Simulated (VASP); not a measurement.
Consider the following.

```
CELL_PARAMETERS angstrom
      2.82335     0.00000     0.00000
      0.00000     2.82335     0.00000
      0.00000     0.00000     4.05982
ATOMIC_POSITIONS crystal
  Ti 0.00000 0.00000 0.00000
  Al 0.50000 0.50000 0.50000
```

Method: PBE GGA, VASP's PBE PAW potentials (set 64) (plane waves; VASP). Numerical set-up: 480 eV cut-off, 16×16×12 Γ-centred mesh, first-order Methfessel-Paxton smearing of 0.10 eV, potentials Ti_sv Al.

Each row applies one change to this cell, which was relaxed at other settings and keeps the small stress of the first row; at a fixed cut-off the stress holds a Pulay part, so it need not integrate to ΔE exactly. Stress is in GPa, positive when the cell is compressed.

```json
[
 {"change": "none", "ΔE (meV/atom)": "0.0", "σxx": "0.19", "σyy": "0.19", "σzz": "0.39", "largest shear component, with its sign (GPa)": "0.00", "largest force (eV/Å)": "0.000"},
 {"change": "biaxial strain of +0.5 % in the xy plane", "ΔE (meV/atom)": "0.4", "σxx": "-1.09", "σyy": "-1.09", "σzz": "-0.43", "largest shear component, with its sign (GPa)": "0.00", "largest force (eV/Å)": "0.000"},
 {"change": "biaxial strain of -0.5 % in the xy plane", "ΔE (meV/atom)": "1.0", "σxx": "1.52", "σyy": "1.52", "σzz": "1.26", "largest shear component, with its sign (GPa)": "0.00", "largest force (eV/Å)": "0.000"},
 {"change": "biaxial strain of +1.0 % in the xy plane", "ΔE (meV/atom)": "2.0", "σxx": "-2.31", "σyy": "-2.31", "σzz": "-1.21", "largest shear component, with its sign (GPa)": "0.00", "largest force (eV/Å)": "0.000"},
 {"change": "biaxial strain of -1.0 % in the xy plane", "ΔE (meV/atom)": "3.3", "σxx": "2.90", "σyy": "2.90", "σzz": "2.17", "largest shear component, with its sign (GPa)": "0.00", "largest force (eV/Å)": "0.000"},
 {"change": "biaxial strain of +1.5 % in the xy plane", "ΔE (meV/atom)": "?", "σxx": "?", "σyy": "?", "σzz": "?", "largest shear component, with its sign (GPa)": "?", "largest force (eV/Å)": "?"},
 {"change": "biaxial strain of -1.5 % in the xy plane", "ΔE (meV/atom)": "7.0", "σxx": "4.35", "σyy": "4.35", "σzz": "3.12", "largest shear component, with its sign (GPa)": "0.00", "largest force (eV/Å)": "0.000"},
 {"change": "biaxial strain of +2.0 % in the xy plane", "ΔE (meV/atom)": "8.9", "σxx": "-4.59", "σyy": "-4.59", "σzz": "-2.68", "largest shear component, with its sign (GPa)": "0.00", "largest force (eV/Å)": "0.000"},
 {"change": "biaxial strain of -2.0 % in the xy plane", "ΔE (meV/atom)": "12.1", "σxx": "5.86", "σyy": "5.86", "σzz": "4.09", "largest shear component, with its sign (GPa)": "0.00", "largest force (eV/Å)": "0.000"},
 {"change": "biaxial strain of +2.5 % in the xy plane", "ΔE (meV/atom)": "14.1", "σxx": "-5.65", "σyy": "-5.65", "σzz": "-3.38", "largest shear component, with its sign (GPa)": "0.00", "largest force (eV/Å)": "0.000"},
 {"change": "biaxial strain of -2.5 % in the xy plane", "ΔE (meV/atom)": "18.8", "σxx": "7.44", "σyy": "7.44", "σzz": "5.10", "largest shear component, with its sign (GPa)": "0.00", "largest force (eV/Å)": "0.000"},
 {"change": "biaxial strain of +3.0 % in the xy plane", "ΔE (meV/atom)": "?", "σxx": "?", "σyy": "?", "σzz": "?", "largest shear component, with its sign (GPa)": "?", "largest force (eV/Å)": "?"},
 {"change": "biaxial strain of -3.0 % in the xy plane", "ΔE (meV/atom)": "27.0", "σxx": "9.07", "σyy": "9.07", "σzz": "6.16", "largest shear component, with its sign (GPa)": "0.00", "largest force (eV/Å)": "0.000"}
]
```

Task: Fill in the missing entries.

Result: 
- biaxial strain of +3.0 % in the xy plane, ΔE (meV/atom): 20.4
- biaxial strain of +3.0 % in the xy plane, σxx: -6.66
- biaxial strain of +3.0 % in the xy plane, σyy: -6.66
- biaxial strain of +3.0 % in the xy plane, σzz: -4.07
- biaxial strain of +3.0 % in the xy plane, largest shear component, with its sign (GPa): 0.00
- biaxial strain of +3.0 % in the xy plane, largest force (eV/Å): 0.000
- biaxial strain of +1.5 % in the xy plane, ΔE (meV/atom): 4.9
- biaxial strain of +1.5 % in the xy plane, σxx: -3.48
- biaxial strain of +1.5 % in the xy plane, σyy: -3.48
- biaxial strain of +1.5 % in the xy plane, σzz: -1.96
- biaxial strain of +1.5 % in the xy plane, largest shear component, with its sign (GPa): 0.00
- biaxial strain of +1.5 % in the xy plane, largest force (eV/Å): 0.000

Failed runs are left out, and for metals the shear rows, which the mesh's noise covers.

The compound is TiAl in the L1_0 structure. The electron count is odd and the run is not spin-polarised, which forces a metal.
